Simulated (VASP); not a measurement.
Here is the system:

```
CELL_PARAMETERS angstrom
      1.76510    -6.75928     0.00000
      1.76510     6.75928     0.00000
      0.00000     0.00000     3.56517
ATOMIC_POSITIONS crystal
  Ti 0.88934 0.09385 0.74505
  Ti 0.11506 0.91223 0.26489
  Si 0.57465 0.45054 0.76027
  Si 0.44995 0.56376 0.23079
  Si 0.23345 0.74240 0.74078
  Si 0.73754 0.23721 0.25822
```

Calculation: PBE GGA, VASP's PBE PAW potentials (set 64) (plane waves; VASP 6.6.1). Run with 300 eV cut-off, 8×8×8 Γ-centred mesh, Gaussian smearing of 0.20 eV, potentials Ti_sv Si.

At this cut-off the stress carries a Pulay error, which pulls relaxed volumes low.

Task: What does the run give for the energy per atom (σ→0), pressure, largest force?

Result: 
The energy per atom (σ→0) is -6.765 eV/atom, the pressure is 1.86 GPa and the largest force is 1.159 eV/Å.

Total energies compare only between runs with the same potentials, cut-off and functional.

The structure comes from a computed database's TiSi2 entry; how it stands against other phases isn't given here. The cell was not relaxed at this level, atoms are displaced from their ideal sites.
